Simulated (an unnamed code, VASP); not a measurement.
# ZnNi3B in two plane-wave programs, part 2 of 2

Wanted: the spread between two codes on one cell, functional and k mesh. The two relaxations start from unlike cells of this crystal (the structure described is the unnamed code's start), so only their ends are compared.

VASP 6.6.1 and the unnamed code.

So far: The starting structure; the unnamed code: relaxation of cell and atoms, PBEsol.

### 3. VASP: relaxation of cell and atoms, PBEsol

Level of this step: PBEsol, zero-moment start; plane waves and PAW (Zn, Ni, B) (VASP).

Its own start cell and the same functional, mesh and smearing now go to VASP, with its own data sets.

Lines of VASP's logs that name or quote its potential files are left out.

File INCAR:

```
SYSTEM = ZnNi3B
PREC = Accurate
ENCUT = 600
EDIFF = 1E-07
NELM = 200
ISMEAR = -1
SIGMA = 0.05
LREAL = .FALSE.
ALGO = Normal
GGA = PS
NBANDS = 31
ISPIN = 2
MAGMOM = 0 0 0 0 -0
LASPH = .TRUE.
LMAXMIX = 4
LORBIT = 11
LWAVE = .FALSE.
LCHARG = .FALSE.
ISIF = 3
IBRION = 2
NSW = 80
EDIFFG = -0.005
GGA_COMPAT = .FALSE.
NELMIN = 4
KPAR = 2
```

File POSCAR:

```
ZnNi3B
1.0
    3.7653044222      0.0000000000      0.0000000000
    0.0000000000      3.7653044222      0.0000000000
    0.0000000000      0.0000000000      3.7653044222
Zn Ni B
1 3 1
Direct
    0.0000000000      0.0000000000      0.0000000000
    0.5000000000      0.5000000000      0.0000000000
    0.5000000000      0.0000000000      0.5000000000
    0.0000000000      0.5000000000      0.5000000000
    0.5000000000      0.5000000000      0.5000000000
```

File KPOINTS:

```
Automatic mesh
0
Gamma
8 8 8
0 0 0
```

The projector-augmented-wave data sets are Zn, Ni and B (PBE family, release 64).

Started as:

```sh
$ mpirun -np 2 vasp_std
```

Numbers of over 12 decimals in the logs are rounded to 6 here.

The log of the run:

```text
[banner, memory and clock lines left out]
running    2 mpi-ranks, on    1 nodes
 distrk:  each k-point on    1 cores,    2 groups
 distr:  one band on    1 cores,    1 groups

 POSCAR found type information on POSCAR ZnNiB
 POSCAR found :  3 types and       5 ions
|                                                                             |
|               ----> ADVICE to this user running VASP <----                  |
|                                                                             |
|     You enforced a specific xc type in the INCAR file but a different       |
|     [... a line on the potential file left out ...]
|     I HOPE YOU KNOW WHAT YOU ARE DOING!                                     |
|                                                                             |

 LDA part: xc-table for (Slater+PW92), standard interpolation
 POSCAR, INCAR and KPOINTS ok, starting setup
 FFT: planning ... GRIDC
 FFT: planning ... GRID_SOFT
 FFT: planning ... GRID
 WAVECAR not read
 entering main loop
       N       E                     dE             d eps       ncg     rms          rms(c)
DAV:   1     0.313709560669E+03    0.31371E+03   -0.22805E+04  4404   0.232E+03
DAV:   2    -0.800301295921E+01   -0.32171E+03   -0.30395E+03  4340   0.407E+02
DAV:   3    -0.343200774118E+02   -0.26317E+02   -0.25558E+02  4900   0.140E+02
DAV:   4    -0.348377889263E+02   -0.51771E+00   -0.51638E+00  4690   0.194E+01
DAV:   5    -0.348473468371E+02   -0.95579E-02   -0.95572E-02  6037   0.216E+00    0.250E+01
DAV:   6    -0.333825396019E+02    0.14648E+01   -0.51893E+01  5358   0.121E+02    0.210E+01
DAV:   7    -0.277824189027E+02    0.56001E+01   -0.21627E+01  4832   0.129E+02    0.599E+00
DAV:   8    -0.279085671019E+02   -0.12615E+00   -0.32782E+00  4767   0.202E+01    0.211E+00
DAV:   9    -0.278694461407E+02    0.39121E-01   -0.14259E-01  4989   0.567E+00    0.106E+00
DAV:  10    -0.278617187534E+02    0.77274E-02   -0.28508E-02  5468   0.223E+00    0.261E-01
DAV:  11    -0.278610055527E+02    0.71320E-03   -0.63994E-03  4660   0.113E+00    0.953E-02
DAV:  12    -0.278610412965E+02   -0.35744E-04   -0.39903E-04  4995   0.136E-01    0.379E-02
DAV:  13    -0.278610156227E+02    0.25674E-04   -0.43541E-05  6168   0.680E-02    0.128E-02
DAV:  14    -0.278610151417E+02    0.48097E-06   -0.34600E-06  4689   0.162E-02    0.484E-03
DAV:  15    -0.278610147033E+02    0.43846E-06   -0.52556E-07  4852   0.119E-02    0.208E-03
DAV:  16    -0.278610146039E+02    0.99392E-07   -0.60077E-08  2303   0.308E-03
   1 F= -.27861015E+02 E0= -.27845977E+02  d E =-.278610E+02  mag=     0.0000
 curvature:   0.00 expect dE= 0.000E+00 dE for cont linesearch  0.000E+00
 trial: gam= 0.00000 g(F)=  0.000E+00 g(S)=  0.317E-04 ort = 0.000E+00 (trialstep = 0.100E+01)
 search vector abs. value=  0.317E-04
 bond charge predicted
       N       E                     dE             d eps       ncg     rms          rms(c)
DAV:   1    -0.278617571281E+02   -0.74242E-03   -0.69277E-03  4354   0.127E+00    0.233E-01
DAV:   2    -0.278616708735E+02    0.86255E-04   -0.58104E-03  4536   0.129E+00    0.196E-01
DAV:   3    -0.278610465514E+02    0.62432E-03   -0.19443E-03  4606   0.864E-01    0.554E-02
DAV:   4    -0.278610263875E+02    0.20164E-04   -0.78772E-05  5060   0.125E-01    0.242E-02
DAV:   5    -0.278610176300E+02    0.87575E-05   -0.59721E-06  6157   0.299E-02    0.388E-03
DAV:   6    -0.278610172674E+02    0.36257E-06   -0.11035E-06  4964   0.136E-02    0.150E-03
DAV:   7    -0.278610171970E+02    0.70387E-07   -0.28475E-07  3105   0.578E-03
   2 F= -.27861017E+02 E0= -.27845989E+02  d E =-.259315E-05  mag=    -0.0000
 trial-energy change:   -0.000003  1 .order   -0.000004   -0.000032    0.000024
 step:   0.5355(harm=  0.5688)  dis= 0.00000  next Energy=   -27.861023 (dE=-0.830E-05)
 bond charge predicted
       N       E                     dE             d eps       ncg     rms          rms(c)
DAV:   1    -0.278611836312E+02   -0.16636E-03   -0.14983E-03  4354   0.591E-01    0.108E-01
DAV:   2    -0.278611621477E+02    0.21484E-04   -0.12531E-03  4536   0.597E-01    0.906E-02
DAV:   3    -0.278610287985E+02    0.13335E-03   -0.41746E-04  4592   0.399E-01    0.259E-02
DAV:   4    -0.278610239528E+02    0.48458E-05   -0.16911E-05  5044   0.580E-02    0.113E-02
DAV:   5    -0.278610217981E+02    0.21547E-05   -0.12983E-06  6120   0.140E-02    0.178E-03
DAV:   6    -0.278610218143E+02   -0.16159E-07   -0.23089E-07  3862   0.633E-03
   3 F= -.27861022E+02 E0= -.27845989E+02  d E =-.721039E-05  mag=     0.0000
 curvature:  -0.28 expect dE=-0.201E-06 dE for cont linesearch -0.201E-06
 trial: gam= 0.00000 g(F)=  0.189E-64 g(S)=  0.710E-06 ort =-0.475E-05 (trialstep = 0.907E+00)
 search vector abs. value=  0.710E-06
 reached required accuracy - stopping structural energy minimisation
```

Parts of OUTCAR (step 3):

```text
ion  position               nearest neighbor table
   1  0.000  0.000  0.000-   2 2.66   3 2.66   4 2.66   3 2.66   4 2.66   2 2.66   4 2.66   4 2.66
                             2 2.66   3 2.66   3 2.66   2 2.66
   2  0.500  0.500  0.000-   5 1.88   5 1.88   4 2.66   1 2.66   3 2.66   4 2.66   3 2.66   1 2.66
                             3 2.66   3 2.66   1 2.66   4 2.66   4 2.66   1 2.66
   3  0.500  0.000  0.500-   5 1.88   5 1.88   4 2.66   1 2.66   1 2.66   2 2.66   2 2.66   4 2.66
                             2 2.66   2 2.66   1 2.66   4 2.66   1 2.66   4 2.66
   4  0.000  0.500  0.500-   5 1.88   5 1.88   3 2.66   1 2.66   1 2.66   2 2.66   1 2.66   3 2.66
                             1 2.66   2 2.66   3 2.66   2 2.66   2 2.66   3 2.66
   5  0.500  0.500  0.500-   2 1.88   3 1.88   4 1.88   2 1.88   3 1.88   4 1.88

  LATTYP: Found a simple cubic cell.
 ALAT       =     3.7653044222

 Subroutine GETGRP returns: Found 48 space group operations
 (whereof 48 operations were pure point group operations)

The static configuration has the point symmetry O_h .

 Found     35 irreducible k-points:

   k-points           NKPTS =     35   k-points in BZ     NKDIM =     35   number of bands    NBANDS=     31

   dimension x,y,z NGX =    30 NGY =   30 NGZ =   30
   dimension x,y,z NGXF=    60 NGYF=   60 NGZF=   60

   ENCUT  =  600.0 eV  44.10 Ry    6.64 a.u.   7.52  7.52  7.52*2*pi/ulx,y,z

   NELECT =      45.0000    total number of electrons

 k-points in reciprocal lattice and weights: Automatic mesh
   0.00000000  0.00000000  0.00000000       0.002
   0.12500000  0.00000000  0.00000000       0.012
   0.25000000  0.00000000  0.00000000       0.012
   0.37500000  0.00000000  0.00000000       0.012
   0.50000000  0.00000000  0.00000000       0.006
   0.12500000  0.12500000  0.00000000       0.023
   0.25000000  0.12500000  0.00000000       0.047
   0.37500000  0.12500000  0.00000000       0.047
   0.50000000  0.12500000  0.00000000       0.023
[...]
0.50000000  0.50000000  0.37500000       0.012
   0.50000000  0.50000000  0.50000000       0.002

 average (electrostatic) potential at core
       1 -31.6516       2 -84.0195       3 -84.0195       4 -84.0195       5 -25.1457

 E-fermi :   7.2682

 spin component 1
 k-point     1 :       0.0000    0.0000    0.0000
  band No.  band energies     occupation
    ...
     20       5.9991      1.00000
     21       6.4354      1.00000
     22       6.4354      1.00000
     23       6.4354      1.00000
     24       6.7661      0.99996
     25      11.2302      0.00000
     26      13.0493      0.00000
     27      13.0493      0.00000
     28      13.0493      0.00000
     29      13.2707      0.00000
    ...

 k-point     2 :       0.1250    0.0000    0.0000
  band No.  band energies     occupation
    ...
     20       6.0105      1.00000
     21       6.4355      1.00000
     22       6.7121      0.99999
     23       6.7655      0.99996
     24       6.7655      0.99996
     25      11.2254      0.00000
     26      12.6180      0.00000
     27      13.0720      0.00000
     28      13.0720      0.00000
     29      13.3391      0.00000
    ...

 k-point     3 :       0.2500    0.0000    0.0000
  band No.  band energies     occupation
    ...
     18       5.9218      1.00000
     19       5.9218      1.00000
     20       5.9337      1.00000
     21       6.4358      1.00000
     22       6.5571      1.00000
     23       7.4848      0.01298
     24       7.4848      0.01298
     25      11.2207      0.00000
     26      12.4552      0.00000
     27      12.9993      0.00000
    ...

 k-point     4 :       0.3750    0.0000    0.0000
  band No.  band energies     occupation
    ...
     18       5.8218      1.00000
     19       5.8218      1.00000
     20       5.8861      1.00000
     21       6.3421      1.00000
     22       6.4361      1.00000
     23       8.1968      0.00000
     24       8.1968      0.00000
     25      11.2145      0.00000
     26      12.4072      0.00000
     27      12.6860      0.00000
    ...

 k-point     5 :       0.5000    0.0000    0.0000
  band No.  band energies     occupation
    ...
     18       5.7811      1.00000
     19       5.7811      1.00000
     20       5.8661      1.00000
     21       6.2151      1.00000
     22       6.4362      1.00000
     23       8.5221      0.00000
     24       8.5221      0.00000
     25      11.2107      0.00000
     26      12.3958      0.00000
     27      12.4660      0.00000
    ...

 k-point     6 :       0.1250    0.1250    0.0000
  band No.  band energies     occupation
    ...
     20       6.1659      1.00000
     21       6.3665      1.00000
     22       6.6460      1.00000
     23       6.8858      0.99952
     24       7.0985      0.96756
     25      11.1237      0.00000
     26      12.6167      0.00000
     27      12.7838      0.00000
     28      13.1228      0.00000
     29      14.1290      0.00000
    ...

  Total        0.0049537      0.0049537      0.0049537      0.0000000      0.0000000      0.0000000
  in kB        0.1487507      0.1487507      0.1487507      0.0000000      0.0000000      0.0000000
  external PRESSURE =       0.1487507 kB  Pullay stress =       0.0000000 kB

  energy-cutoff  :      600.00
  volume of cell :       53.36
      direct lattice vectors                 reciprocal lattice vectors
     3.764660398 -0.000000000 -0.000000000     0.265628209  0.000000000 -0.000000000
    -0.000000000  3.764660398 -0.000000000     0.000000000  0.265628209  0.000000000
     0.000000000 -0.000000000  3.764660398     0.000000000  0.000000000  0.265628209

 POSITION                                       TOTAL-FORCE (eV/Angst)
 -----------------------------------------------------------------------------------
      0.00000      0.00000      0.00000         0.000000      0.000000      0.000000
      1.88233      1.88233     -0.00000         0.000000      0.000000      0.000000
      1.88233     -0.00000      1.88233         0.000000     -0.000000      0.000000
      0.00000      1.88233      1.88233        -0.000000     -0.000000      0.000000
      1.88233      1.88233      1.88233         0.000000      0.000000      0.000000
 -----------------------------------------------------------------------------------
    total drift:                                0.000000      0.000000     -0.000000

  FREE ENERGIE OF THE ION-ELECTRON SYSTEM (eV)
  ---------------------------------------------------
  free  energy   TOTEN  =       -27.8610218143 eV

  energy  without entropy=      -27.8309563264  energy(sigma->0) =      -27.84598907

 reached required accuracy - stopping structural energy minimisation

 total charge
# of ion       s       p       d       tot
------------------------------------------
    1        0.549   0.449   9.756  10.754
    2        0.479   0.593   8.455   9.526
    3        0.479   0.593   8.455   9.526
    4        0.479   0.593   8.455   9.526
    5        0.804   1.270   0.000   2.074
--------------------------------------------------
tot          2.790   3.497  35.120  41.407

 magnetization (x)
# of ion       s       p       d       tot
------------------------------------------
    1       -0.000  -0.000  -0.000  -0.000
    2       -0.000  -0.000   0.000   0.000
    3       -0.000  -0.000   0.000   0.000
    4       -0.000  -0.000   0.000   0.000
    5       -0.000  -0.000   0.000  -0.000
--------------------------------------------------
tot         -0.000  -0.000   0.000   0.000

[... 1 further part left out ...]
```

CONTCAR:

```
ZnNi3B
   1.00000000000000
     3.7646603977961455   -0.0000000000000000   -0.0000000000000000
    -0.0000000000000000    3.7646603977961455   -0.0000000000000000
     0.0000000000000000   -0.0000000000000000    3.7646603977961455
  Zn              Ni              B
     1     3     1
Direct
     0.0000000000000000    0.0000000000000000    0.0000000000000000
     0.5000000000000000    0.5000000000000000    0.0000000000000000
     0.5000000000000000    0.0000000000000000    0.5000000000000000
     0.0000000000000000    0.5000000000000000    0.5000000000000000
     0.5000000000000000    0.5000000000000000    0.5000000000000000
```

This run allows spin, but its moments start at zero, where symmetry between the spins tends to hold them, although Ni can carry a moment. Its electron count is odd, so without a moment it is a metal by construction.

### 4. Side by side

Known differences besides the potentials themselves: the data sets hold 69 valence electrons in the unnamed code (on its PAW soft_1 files) and 45 in VASP; the cutoff is 420 eV in the unnamed code and 600 eV in VASP; the unnamed code makes its cores anew for this functional, VASP keeps those of its PBE data sets; the unnamed code adds a Pulay correction to the stress that steers its cell, VASP none. Total energies have different zeros and are not compared.

The two programs side by side:

| quantity | unnamed code | VASP | difference |
| --- | --- | --- | --- |
| volume (Å³) | 53.25 | 53.36 | -0.20 % |
| edge a after relaxation, in the typed setting (Å) | 3.762 | 3.765 | -0.07 % |

### 5. Outcome

| Quantity | Value |
| --- | --- |
| difference in volume (relaxation of cell and atoms, PBEsol) | -0.20 % |

The difference in volume is -0.20 % (relaxation of cell and atoms, PBEsol), within the 1.2 % picked in this series as the mark of a large difference, as far as the stopping tolerances let one tell. The data sets hold unlike numbers of valence electrons (69 in the unnamed code and 45 in VASP), so part of the differences may come from the potentials. Such differences can come from data sets, numerical settings and the points named under the comparisons, not from the functional's error against experiment.

[Lines on the potential files, build, host, timing and source positions are cut from VASP's logs without a mark.]

[Logs are printed without paths, hosts, clocks, repeated set-up lines and the standing remarks that a program may print on its own settings, such as how far it seeks lower states.]

[Hosts, paths, dates, database ids (printed as entryN), source tags and the programs' standing remarks are cut or masked in the printed files.]

[VASP runs that did not converge can be left out without a line of their own.]
